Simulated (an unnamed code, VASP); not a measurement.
Cd2SO in VASP and in the unnamed code

POSCAR

```
Cd2SO
1.0
    1.8020862195      1.0404349639      6.0571608317
   -1.8020862195      1.0404349639      6.0571608317
    0.0000000000     -2.0808699279      6.0571608317
O S Cd
1 1 2
Direct
    1.0000000000      0.0000000000      0.0000000000
    0.5000000000      0.5000000000      0.5000000000
    0.2605266258      0.2605266258      0.2605266258
    0.7394733742      0.7394733742      0.7394733742
```

File INCAR.step1:

```
SYSTEM = Cd2SO
ALGO     = Normal         ! electronic algorithm
EDIFF    = 1E-4           ! SCF threshold, eV
ENCUT    = 520            ! plane-wave cutoff, eV
GGA      = PE             ! functional
ISMEAR   = -1             ! smearing method
LASPH    = .True.         ! aspherical terms in the spheres
LCHARG   = .False.        ! write CHGCAR
LREAL    = .False.        ! projectors in reciprocal space
LWAVE    = .True.         ! write WAVECAR
NBANDS   = 26             ! bands
NELM     = 80             ! most SCF steps
PREC     = Accurate       ! precision mode
SIGMA    = 0.02           ! smearing width, eV
```

INCAR.step2

```
SYSTEM = Cd2SO
ALGO     = Normal         ! electronic algorithm
EDIFF    = 1E-7           ! SCF threshold, eV
ENCUT    = 520            ! plane-wave cutoff, eV
ISIF     = 2              ! what is computed and relaxed
ISMEAR   = -1             ! smearing method
ISTART   = 1            
LASPH    = .True.         ! aspherical terms in the spheres
LCHARG   = .False.        ! write CHGCAR
LMIXTAU  = .True.       
LREAL    = .False.        ! projectors in reciprocal space
LWAVE    = .False.        ! write WAVECAR
METAGGA  = R2SCAN         ! meta-GGA
NBANDS   = 26             ! bands
NELM     = 80             ! most SCF steps
PREC     = Accurate       ! precision mode
SIGMA    = 0.02           ! smearing width, eV
```

KPOINTS

```
k-points
0
Gamma
  8 8 8
  0 0 0
```

Input for the unnamed code:

```yaml
crystal:
  lattice:
    - [1.8020862195, 1.0404349639, 6.0571608317]
    - [-1.8020862195, 1.0404349639, 6.0571608317]
    - [0.0, -2.0808699279, 6.0571608317]
  atoms:
    - { symbol: O, position: [1.0, 0.0, 0.0] }
    - { symbol: S, position: [0.5, 0.5, 0.5] }
    - { symbol: Cd, position: [0.2605266258, 0.2605266258, 0.2605266258] }
    - { symbol: Cd, position: [0.7394733742, 0.7394733742, 0.7394733742] }
kpoints:
  mp_grid: { grid: [8, 8, 8] }
  band_path:
    path:
      - [0.0, 0.0, 0.0]
      - [0.5, 0.5, 0.5]
      - [0.8122095646, 0.1877904354, 0.5]
      - [0.5, -0.1877904354, 0.1877904354]
      - [0.5, 0.0, 0.0]
      - [0.3438952177, -0.3438952177, 0.0]
      - [0.6561047823, 0.0, 0.3438952177]
      - [0.5, 0.0, 0.5]
      - [-0.117025, -0.116943, -0.023112]
    npoints: 1
hamiltonian:
  xc: r2scan
scf:
  occupations: { method: fermi_dirac, width: 0.02 }
  n_extra_bands: 5
output:
  forces: true
  stress: true
  eigenvalues: true
  write_density: true
  write_potential: true
  elf: true
  volumetric_format: npy
```

Change from the starting cell: uniaxial_z strain +3.6%.

Alike in both runs: task single point; functional r2SCAN; k mesh 8 × 8 × 8; occupations fermi-dirac, width 0.02 eV; no spin polarisation.

|  | VASP | unnamed code |
| --- | --- | --- |
| version | VASP 6.6.1 | unnamed code |
| potentials or method | VASP PAW PBE potentials, release 64 (O, S, Cd) | plane waves, PAW |
| plane-wave cutoff (eV) | 520 | 500 |
| valence electrons in the cell | 36 | 52 |

|  | VASP | unnamed code | unnamed code less VASP |
| --- | --- | --- | --- |
| pressure (GPa) | -2.7 | -3.5 | -0.74 |
| largest component of the traceless stress (GPa) | 1.97 | 1.99 | +0.021 |
| rms of the force components (eV/Å) | 0.007 | 0.000 | -0.0070 |

Atom by atom the forces differ by 0.007 eV/Å (rms over components). The two sets of potentials don't hold the same shells in valence.

Caveats: the PAW data sets were made with another functional, which shifts forces and pressure a little (VASP).

Run times:

|  | VASP | unnamed code |
| --- | --- | --- |
| wall time | not given | 25 s |
| run on | 1 core | 4 threads |
| processor | Intel Xeon Platinum 8375C (Ice Lake) | not recorded |
| launch command | `mpirun -np 1 vasp_std > vasp.out` | `dft run input.yaml --threads 4 --pin off --max-ram 3686MiB --backend cpu --events-out ev --progress --plain --runs-dir out` |

Each time is that of a single run on a host shared with other jobs, which can slow it. A time includes anything else that the run computed. The unnamed code was a development build.
